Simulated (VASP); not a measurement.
# 1T-HfTe2 monolayer and its bilayer, part 3 of 5

What are the lattice, gap and band positions of 1T-HfTe2 monolayer, and what does a second sheet change?

VASP 6.6.1, plane waves and PAW; the level of theory is named at each step.

So far. Step 6 (The slab in a field, field 0.1): Energy at zero smearing: -19.59712 eV.

## Step 7: With spin-orbit coupling

This step: PBE with D3(BJ), spin-orbit coupling; plane waves and PAW (Hf, Te) (VASP 6.6.1).

For heavy elements spin-orbit coupling shifts the highest filled levels.

Contents of INCAR:

```
SYSTEM = HfTe2
PREC = Normal
ENCUT = 350
EDIFF = 1E-06
NELM = 120
ISMEAR = 0
SIGMA = 0.03
LREAL = .FALSE.
ALGO = Fast
GGA = PE
IVDW = 12
LNONCOLLINEAR = .TRUE.
MAGMOM = 0 0 0 0 0 0 0 0 0
NBANDS = 28
GGA_COMPAT = .FALSE.
LASPH = .TRUE.
LSORBIT = .TRUE.
LMAXMIX = 4
LWAVE = .FALSE.
LCHARG = .FALSE.
KPAR = 4
IDIPOL = 3
LDIPOL = .TRUE.
DIPOL = 0.5 0.5 0.5
```

Contents of POSCAR:

```
HfTe2
1.0
    3.9108628569      0.0000000000      0.0000000000
   -1.9554314285      3.3869065848      0.0000000000
    0.0000000000      0.0000000000     22.0000000000
Hf Te
1 2
Direct
    0.0000000000      0.0000000000      0.5000000000
    0.3333333333      0.6666666667      0.4191187066
    0.6666666667      0.3333333333      0.5808812934
```

Contents of KPOINTS:

```
Automatic mesh
0
Gamma
9 9 1
0 0 0
```

Contents of KPOINTS_OPT:

```
Line mode
14
Line-mode
Reciprocal
  0.00000000   0.00000000   0.00000000 GAMMA
  0.50000000   0.00000000   0.00000000 M

  0.50000000   0.00000000   0.00000000 M
  0.33333333   0.33333333   0.00000000 K

  0.33333333   0.33333333   0.00000000 K
  0.00000000   0.00000000   0.00000000 GAMMA
```

PAW data sets: Hf and Te (PBE family, release 64).

Run with:

```
$ mpirun -np 4 vasp_ncl
```

What it wrote:

```text
[... set-up lines as in an earlier step ...]
 entering main loop
       N       E                     dE             d eps       ncg     rms          rms(c)
DAV:   1     0.797707955681E+02    0.79771E+02   -0.37119E+03   672   0.578E+02
DAV:   2    -0.885175960329E+01   -0.88623E+02   -0.83089E+02  1048   0.124E+02
DAV:   3    -0.194630398840E+02   -0.10611E+02   -0.10433E+02   912   0.470E+01
DAV:   4    -0.199286868667E+02   -0.46565E+00   -0.46294E+00  1036   0.116E+01
[...]
RMM:  21    -0.189812476910E+02   -0.11179E-04   -0.38628E-07   678   0.254E-03    0.122E-03
RMM:  22    -0.189812507650E+02   -0.30741E-05   -0.21720E-07   626   0.177E-03    0.879E-04
RMM:  23    -0.189812512430E+02   -0.47794E-06   -0.26607E-08   401   0.999E-04
   1 F= -.19894875E+02 E0= -.19893802E+02  d E =-.214622E-02  mag=    -0.0000     0.0000    -0.0000
 Start KPOINTS_OPT (optional k-point list driver)
k-point batch [1-12\42]
       N       E                     dE             ncg
DAV:   1    -0.571364975038E+02   -0.17340E+04      672
DAV:   2    -0.996795341018E+03   -0.93966E+03     1012
DAV:   3    -0.113278141911E+04   -0.13599E+03      936
DAV:   4    -0.113969942035E+04   -0.69180E+01     1088
DAV:   5    -0.113982379736E+04   -0.12438E+00     1048
DAV:   6    -0.113982761114E+04   -0.38138E-02     1072
DAV:   7    -0.113982771278E+04   -0.10164E-03     1052
DAV:   8    -0.113982771670E+04   -0.39181E-05      964
DAV:   9    -0.113982771685E+04   -0.15435E-06      708
[...]
k-point batch [37-42\42]
       N       E                     dE             ncg
DAV:   1     0.175594458794E+04   -0.24910E+03      336
DAV:   2     0.131085290468E+04   -0.44509E+03      492
DAV:   3     0.124072975486E+04   -0.70123E+02      468
DAV:   4     0.123709386368E+04   -0.36359E+01      528
DAV:   5     0.123702223551E+04   -0.71628E-01      532
DAV:   6     0.123701980946E+04   -0.24261E-02      520
DAV:   7     0.123701971737E+04   -0.92090E-04      540
DAV:   8     0.123701971212E+04   -0.52442E-05      536
DAV:   9     0.123701971199E+04   -0.13719E-06      404
```

The job ended after 2.2 min (4 MPI ranks of AMD EPYC 7R43, shared host; peak memory 1.8 GiB; 8.7 min of CPU time).

Parts of OUTCAR (step 7):

```text
 Edisp (eV)   -0.91362

  Total      -0.13724    -0.13724     0.05299     0.00000     0.00000    -0.00000
  in kB      -0.75455    -0.75455     0.29136     0.00000     0.00000    -0.00000
  external pressure =       -0.41 kB  Pullay stress =        0.00 kB

 POSITION                                       TOTAL-FORCE (eV/Angst)
 -----------------------------------------------------------------------------------
      0.00000      0.00000     11.00000        -0.000000      0.000000      0.000000
     -0.00000      2.25794      9.22061         0.000000     -0.000000     -0.022947
      1.95543      1.12897     12.77939        -0.000000      0.000000      0.022947
 -----------------------------------------------------------------------------------
    total drift:                                0.000000      0.000000     -0.000000

  FREE ENERGIE OF THE ION-ELECTRON SYSTEM (eV)
  ---------------------------------------------------
  free  energy   TOTEN  =       -19.8948754377 eV

  energy  without entropy=      -19.8927292176  energy(sigma->0) =      -19.89380233

[... 1 part as in an earlier step ...]

[... 2 further parts left out ...]
[key lines of the parts left out:]
E-fermi :  -1.5367
```

This step gave:

| Quantity | Value |
| --- | --- |
| electronic cycles | 23 |
| free energy (TOTEN) | -19.89 eV |
| energy at zero smearing | -19.89 eV |
| Fermi energy | -1.537 eV |
| dipole moment | 0, 0, 0 e·Å |

## Step 8: All levels side by side

Times are for 4 MPI ranks of AMD EPYC 7R43, shared host. Results by setting:

| no. | run | electronic cycles | bands | free energy (TOTEN) (eV) | pressure (GPa) | time | memory (GiB) |
| --- | --- | --- | --- | --- | --- | --- | --- |
| 1 | work function of the clean slab | 21 | 16 | -19.60 | -0.01277 | 37 s | 0.5 |
| 2 | field series | 21 | 14 | -19.60 | -0.01254 | 19 s | 0.68 |
| 3 | field series | 21 | 14 | -19.60 | -0.01158 | 20 s | 0.66 |
| 4 | with spin orbit coupling | 23 | 28 | -19.89 | -0.04059 | 2.2 min | 1.8 |

## Step 9: A rigid stacking

This step: PBE with D3(BJ); plane waves and PAW (Hf, Te) (VASP 6.6.1).

System of this step: bilayer of 1T-HfTe2 monolayer. The cell holds 6 atoms: 2 Hf and 4 Te. Its edges and angles: a = 3.911 Å, b = 3.911 Å, c = 27.218 Å, α = 90.0°, β = 90.0°, γ = 120.0°. upper sheet same orientation, shifted by (0.00, 0.00). Vacuum lies along c.

Two rigid sheets are set at a typed distance in several high-symmetry stackings, to find where to start. The upper sheet is shifted or turned in the plane and never flipped over.

Contents of INCAR:

```
SYSTEM = HfTe2
PREC = Normal
ENCUT = 350
EDIFF = 1E-05
NELM = 120
ISMEAR = 0
SIGMA = 0.03
LREAL = .FALSE.
ALGO = Fast
GGA = PE
IVDW = 12
NBANDS = 22
LASPH = .TRUE.
LORBIT = 11
LWAVE = .FALSE.
LCHARG = .FALSE.
KPAR = 4
IDIPOL = 3
LDIPOL = .TRUE.
DIPOL = 0.5 0.5 0.5
```

Contents of POSCAR:

```
HfTe2
1.0
    3.9108628569      0.0000000000      0.0000000000
   -1.9554314285      3.3869065848      0.0000000000
    0.0000000000      0.0000000000     27.2175538192
Hf Te
2 4
Direct
    0.0000000000      0.0000000000      0.3776749600
    0.0000000000      0.0000000000      0.6223250400
    0.3333333300      0.6666666700      0.3122984500
    0.6666666700      0.3333333300      0.4430514600
    0.3333333300      0.6666666700      0.5569485400
    0.6666666700      0.3333333300      0.6877015500
```

KPOINTS is that of step 7.

Run with:

```
$ mpirun -np 4 vasp_std
```

What it wrote:

```text
[banner, memory and clock lines left out]
running    4 mpi-ranks, on    1 nodes
 distrk:  each k-point on    1 cores,    4 groups
 distr:  one band on    1 cores,    1 groups

 POSCAR found type information on POSCAR HfTe
 POSCAR found :  2 types and       6 ions
 LDA part: xc-table for (Slater+PW92), standard interpolation
 POSCAR, INCAR and KPOINTS ok, starting setup
 FFT: planning ... GRIDC
 FFT: planning ... GRID_SOFT
 FFT: planning ... GRID
 WAVECAR not read
 entering main loop
       N       E                     dE             d eps       ncg     rms          rms(c)
DAV:   1     0.149870549936E+03    0.14987E+03   -0.83207E+03   528   0.780E+02
DAV:   2    -0.227079282035E+02   -0.17258E+03   -0.16569E+03   790   0.157E+02
DAV:   3    -0.385119957001E+02   -0.15804E+02   -0.15588E+02   674   0.530E+01
DAV:   4    -0.392361357574E+02   -0.72414E+00   -0.72111E+00   850   0.126E+01
DAV:   5    -0.392513178360E+02   -0.15182E-01   -0.15170E-01   820   0.200E+00    0.160E+01
RMM:   6    -0.375504332682E+02    0.17009E+01   -0.42697E+00   586   0.697E+00    0.876E+00
RMM:   7    -0.373808889826E+02    0.16954E+00   -0.25930E+00   595   0.620E+00    0.164E+00
RMM:   8    -0.373667932632E+02    0.14096E-01   -0.37350E-01   645   0.252E+00    0.122E+00
RMM:   9    -0.373796134351E+02   -0.12820E-01   -0.17556E-01   599   0.142E+00    0.487E-01
RMM:  10    -0.373628865296E+02    0.16727E-01   -0.73895E-02   618   0.106E+00    0.197E-01
RMM:  11    -0.373648073069E+02   -0.19208E-02   -0.23880E-02   824   0.516E-01    0.211E-01
RMM:  12    -0.373645579724E+02    0.24933E-03   -0.15856E-03   747   0.154E-01    0.178E-01
RMM:  13    -0.373640075235E+02    0.55045E-03   -0.11801E-03   642   0.121E-01    0.628E-02
RMM:  14    -0.373641835654E+02   -0.17604E-03   -0.20627E-03   682   0.133E-01    0.835E-02
RMM:  15    -0.373641985616E+02   -0.14996E-04   -0.18737E-04   676   0.548E-02    0.823E-02
RMM:  16    -0.373642250086E+02   -0.26447E-04   -0.31530E-05   509   0.238E-02    0.662E-02
RMM:  17    -0.373643751588E+02   -0.15015E-03   -0.13898E-03   964   0.111E-01    0.873E-02
RMM:  18    -0.373644069003E+02   -0.31741E-04   -0.16069E-05   415   0.193E-02    0.812E-02
RMM:  19    -0.373643452366E+02    0.61664E-04   -0.21734E-04   748   0.454E-02    0.184E-02
RMM:  20    -0.373643568424E+02   -0.11606E-04   -0.11589E-04   652   0.342E-02    0.322E-02
RMM:  21    -0.373643638360E+02   -0.69936E-05   -0.46214E-05   498   0.222E-02
   1 F= -.39598829E+02 E0= -.39598139E+02  d E =-.138087E-02
```

The job ended after 31 s (4 MPI ranks; peak memory 0.8 GiB; 2 min of CPU time).

OUTCAR, selected parts (step 9):

```text
   k-points           NKPTS =     12   k-points in BZ     NKDIM =     12   number of bands    NBANDS=     22

   ENCUT  =  350.0 eV  25.72 Ry    5.07 a.u.   5.97  5.97 41.52*2*pi/ulx,y,z

   NELECT =      32.0000    total number of electrons

 E-fermi :   0.3376

 k-point     1 :       0.0000    0.0000    0.0000
  band No.  band energies     occupation
    ...
      8      -1.6190      2.00000
      9      -1.6190      2.00000
     10      -1.5753      2.00000
     11      -1.5753      2.00000
     12      -0.3211      2.00000
     13       0.7543      0.00000
     14       0.7543      0.00000
     15       0.9043      0.00000
     16       0.9043      0.00000
     17       1.2636      0.00000
    ...

 Edisp (eV)   -2.23447

  Total      -0.66424    -0.66424    -0.33394     0.00000    -0.00000     0.00000
  in kB      -2.95198    -2.95198    -1.48409     0.00000    -0.00000     0.00000
  external pressure =       -2.46 kB  Pullay stress =        0.00 kB

 POSITION                                       TOTAL-FORCE (eV/Angst)
 -----------------------------------------------------------------------------------
      0.00000      0.00000     10.27939         0.000000     -0.000000      0.083406
      0.00000      0.00000     16.93817         0.000000      0.000000     -0.083406
     -0.00000      2.25794      8.50000        -0.000000     -0.000000     -0.023328
      1.95543      1.12897     12.05878         0.000000      0.000000     -0.012706
     -0.00000      2.25794     15.15878        -0.000000     -0.000000      0.012706
      1.95543      1.12897     18.71755        -0.000000      0.000000      0.023328
 -----------------------------------------------------------------------------------
    total drift:                                0.000000     -0.000000     -0.000000

  FREE ENERGIE OF THE ION-ELECTRON SYSTEM (eV)
  ---------------------------------------------------
  free  energy   TOTEN  =       -39.5988293092 eV

  energy  without entropy=      -39.5974484397  energy(sigma->0) =      -39.59813887

 vacuum level on the upper side and lower side of the slab         4.778         4.778

[... 2 parts as in an earlier step ...]

[... 14 further parts left out ...]
```

Numbers from this step:

```yaml
electronic_cycles: 21
electrons: 32
free_energy_toten: -39.60 eV
energy_at_zero_smearing: -39.60 eV
fermi_energy: 0.3376 eV
```

Force by atom:

| atom | x (eV/Å) | y (eV/Å) | z (eV/Å) | size |
| --- | --- | --- | --- | --- |
| Hf1 | 0.0000 | 0.0000 | 0.0834 | 0.0834 |
| Hf2 | 0.0000 | 0.0000 | -0.0834 | 0.0834 |
| Te3 | 0.0000 | 0.0000 | -0.0233 | 0.0233 |
| Te4 | 0.0000 | 0.0000 | -0.0127 | 0.0127 |
| Te5 | 0.0000 | 0.0000 | 0.0127 | 0.0127 |
| Te6 | 0.0000 | 0.0000 | 0.0233 | 0.0233 |

Energy at zero smearing: -39.59814 eV.

## Step 10: A rigid stacking

INCAR is that of step 9.

Contents of POSCAR:

```
HfTe2
1.0
    3.9108628569      0.0000000000      0.0000000000
   -1.9554314285      3.3869065848      0.0000000000
    0.0000000000      0.0000000000     27.2175538192
Hf Te
2 4
Direct
    0.0000000000      0.0000000000      0.3776749600
    0.3333333300      0.6666666700      0.6223250400
    0.3333333300      0.6666666700      0.3122984500
    0.6666666700      0.3333333300      0.4430514600
    0.6666666700      0.3333333300      0.5569485400
    0.0000000000      1.0000000000      0.6877015500
```

KPOINTS is that of step 9.

Run with:

```
$ mpirun -np 4 vasp_std
```

What it wrote:

```text
[... set-up lines as in an earlier step ...]
 entering main loop
       N       E                     dE             d eps       ncg     rms          rms(c)
DAV:   1     0.150657139486E+03    0.15066E+03   -0.83257E+03   528   0.780E+02
DAV:   2    -0.219010924002E+02   -0.17256E+03   -0.16725E+03   786   0.157E+02
DAV:   3    -0.380666487492E+02   -0.16166E+02   -0.15960E+02   668   0.537E+01
DAV:   4    -0.388065513642E+02   -0.73990E+00   -0.73616E+00   828   0.129E+01
[...]
RMM:  18    -0.369726225452E+02   -0.18716E-04   -0.89759E-06   377   0.125E-02    0.919E-03
RMM:  19    -0.369726421972E+02   -0.19652E-04   -0.68940E-06   375   0.963E-03    0.694E-03
RMM:  20    -0.369726510674E+02   -0.88702E-05   -0.31368E-06   342   0.712E-03
   1 F= -.39202015E+02 E0= -.39201443E+02  d E =-.114505E-02
```

The job ended after 29 s (4 MPI ranks; peak memory 0.82 GiB; 1.9 min of CPU time).

From OUTCAR (step 10):

```text
 Edisp (eV)   -2.22936

  Total      -0.70290    -0.70290     2.97209     0.00000    -0.00000     0.00000
  in kB      -3.12375    -3.12375    13.20834     0.00000    -0.00000     0.00000
  external pressure =        2.32 kB  Pullay stress =        0.00 kB

 POSITION                                       TOTAL-FORCE (eV/Angst)
 -----------------------------------------------------------------------------------
      0.00000      0.00000     10.27939         0.000000     -0.000000      0.127689
     -0.00000      2.25794     16.93817        -0.000000      0.000000     -0.127689
     -0.00000      2.25794      8.50000         0.000000     -0.000000     -0.051711
      1.95543      1.12897     12.05878         0.000000     -0.000000     -1.078925
      1.95543      1.12897     15.15878        -0.000000      0.000000      1.078925
      0.00000      0.00000     18.71755        -0.000000      0.000000      0.051711
 -----------------------------------------------------------------------------------
    total drift:                               -0.000006      0.000004     -0.000002

  FREE ENERGIE OF THE ION-ELECTRON SYSTEM (eV)
  ---------------------------------------------------
  free  energy   TOTEN  =       -39.2020154350 eV

  energy  without entropy=      -39.2008703879  energy(sigma->0) =      -39.20144291

[... 2 parts as in an earlier step ...]

[... 1 further part left out ...]
[key lines of the parts left out:]
E-fermi :   0.3363
```

Energy at zero smearing: -39.20144 eV.

## Step 11: A rigid stacking

INCAR is that of step 10.

Contents of POSCAR:

```
HfTe2
1.0
    3.9108628569      0.0000000000      0.0000000000
   -1.9554314285      3.3869065848      0.0000000000
    0.0000000000      0.0000000000     27.2175538192
Hf Te
2 4
Direct
    0.0000000000      0.0000000000      0.3776749600
    0.6666666700      0.3333333300      0.6223250400
    0.3333333300      0.6666666700      0.3122984500
    0.6666666700      0.3333333300      0.4430514600
    1.0000000000      0.0000000000      0.5569485400
    0.3333333300      0.6666666700      0.6877015500
```

KPOINTS is that of step 10.

Run with:

```
$ mpirun -np 4 vasp_std
```

What it wrote:

```text
[... set-up lines as in an earlier step ...]
 entering main loop
       N       E                     dE             d eps       ncg     rms          rms(c)
DAV:   1     0.149699035893E+03    0.14970E+03   -0.83015E+03   528   0.780E+02
DAV:   2    -0.225628039806E+02   -0.17226E+03   -0.16632E+03   794   0.157E+02
DAV:   3    -0.384550959365E+02   -0.15892E+02   -0.15715E+02   668   0.537E+01
DAV:   4    -0.391873136609E+02   -0.73222E+00   -0.72872E+00   852   0.128E+01
[...]
RMM:  19    -0.373004150534E+02    0.10132E-04   -0.29521E-05   471   0.188E-02    0.177E-02
RMM:  20    -0.373004351705E+02   -0.20117E-04   -0.14868E-04   668   0.326E-02    0.284E-02
RMM:  21    -0.373004319285E+02    0.32421E-05   -0.43158E-06   342   0.960E-03
   1 F= -.39533334E+02 E0= -.39532759E+02  d E =-.115073E-02
```

It took 36 s on 4 MPI ranks; peak memory 0.8 GiB; 2.3 min of CPU time.

OUTCAR, selected parts (step 11):

```text
 Edisp (eV)   -2.23290

  Total      -0.49620    -0.49620     0.33765     0.00000     0.00000     0.00000
  in kB      -2.20516    -2.20516     1.50055     0.00000     0.00000     0.00000
  external pressure =       -0.97 kB  Pullay stress =        0.00 kB

 POSITION                                       TOTAL-FORCE (eV/Angst)
 -----------------------------------------------------------------------------------
      0.00000      0.00000     10.27939         0.000000     -0.000000      0.029525
      1.95543      1.12897     16.93817         0.000000      0.000000     -0.029525
     -0.00000      2.25794      8.50000        -0.000000      0.000000     -0.024473
      1.95543      1.12897     12.05878         0.000000     -0.000000     -0.115010
      0.00000      0.00000     15.15878        -0.000000      0.000000      0.115010
     -0.00000      2.25794     18.71755         0.000000      0.000000      0.024473
 -----------------------------------------------------------------------------------
    total drift:                                0.000006     -0.000004      0.000001

  FREE ENERGIE OF THE ION-ELECTRON SYSTEM (eV)
  ---------------------------------------------------
  free  energy   TOTEN  =       -39.5333340687 eV

  energy  without entropy=      -39.5321833340  energy(sigma->0) =      -39.53275870

[... 2 parts as in an earlier step ...]

[... 1 further part left out ...]
[key lines of the parts left out:]
E-fermi :   0.3460
```

Energy at zero smearing: -39.53276 eV.

## Step 12: A rigid stacking

INCAR is that of step 11.

Contents of POSCAR:

```
HfTe2
1.0
    3.9108628569      0.0000000000      0.0000000000
   -1.9554314285      3.3869065848      0.0000000000
    0.0000000000      0.0000000000     27.2175538192
Hf Te
2 4
Direct
    0.0000000000      0.0000000000      0.3776749600
    0.0000000000      0.0000000000      0.6223250400
    0.3333333300      0.6666666700      0.3122984500
    0.6666666700      0.3333333300      0.4430514600
    0.6666666700      0.3333333300      0.5569485400
    0.3333333300      0.6666666700      0.6877015500
```

KPOINTS is that of step 11.

Run with:

```
$ mpirun -np 4 vasp_std
```

What it wrote:

```text
[... set-up lines as in an earlier step ...]
 entering main loop
       N       E                     dE             d eps       ncg     rms          rms(c)
DAV:   1     0.150408699141E+03    0.15041E+03   -0.83233E+03   528   0.780E+02
DAV:   2    -0.220303665010E+02   -0.17244E+03   -0.16736E+03   808   0.157E+02
DAV:   3    -0.380761279966E+02   -0.16046E+02   -0.15863E+02   674   0.535E+01
DAV:   4    -0.388104030175E+02   -0.73428E+00   -0.73147E+00   830   0.127E+01
[...]
RMM:  18    -0.369790767219E+02   -0.13841E-04   -0.18027E-05   425   0.152E-02    0.650E-03
RMM:  19    -0.369790936545E+02   -0.16933E-04   -0.34957E-05   482   0.171E-02    0.117E-02
RMM:  20    -0.369790974544E+02   -0.37999E-05   -0.28842E-06   320   0.808E-03
   1 F= -.39208452E+02 E0= -.39207814E+02  d E =-.127597E-02
```

Elapsed: 33 s, on 4 MPI ranks; peak memory 0.8 GiB; 2.1 min of CPU time.

From OUTCAR (step 12):

```text
 Edisp (eV)   -2.22935

  Total      -0.71018    -0.71018     2.94063     0.00000     0.00000     0.00000
  in kB      -3.15611    -3.15611    13.06850     0.00000     0.00000     0.00000
  external pressure =        2.25 kB  Pullay stress =        0.00 kB

 POSITION                                       TOTAL-FORCE (eV/Angst)
 -----------------------------------------------------------------------------------
      0.00000      0.00000     10.27939        -0.000000      0.000000      0.152194
      0.00000      0.00000     16.93817        -0.000000     -0.000000     -0.152194
     -0.00000      2.25794      8.50000         0.000000     -0.000000     -0.063410
      1.95543      1.12897     12.05878        -0.000000     -0.000000     -1.088314
      1.95543      1.12897     15.15878        -0.000000      0.000000      1.088314
     -0.00000      2.25794     18.71755         0.000000     -0.000000      0.063410
 -----------------------------------------------------------------------------------
    total drift:                               -0.000000      0.000000      0.000000

  FREE ENERGIE OF THE ION-ELECTRON SYSTEM (eV)
  ---------------------------------------------------
  free  energy   TOTEN  =       -39.2084521958 eV

  energy  without entropy=      -39.2071762214  energy(sigma->0) =      -39.20781421

[... 2 parts as in an earlier step ...]

[... 1 further part left out ...]
[key lines of the parts left out:]
E-fermi :   0.3344
```

Energy at zero smearing: -39.20781 eV.

(Part 3 of 5 ends here.)

[Lines on the potential files, build, host, timing and source positions are cut from VASP's logs without a mark.]

[Logs are printed without paths, hosts, clocks, repeated set-up lines and the standing remarks that a program may print on its own settings, such as how far it seeks lower states.]

[Hosts, paths, dates, database ids (printed as entryN), source tags and the programs' standing remarks are cut or masked in the printed files.]

[Runs that stopped without an error message from VASP are left out.]

[In band tables of VASP the shares of atoms and orbitals are scaled to a sum of 1 inside the atoms' spheres.]
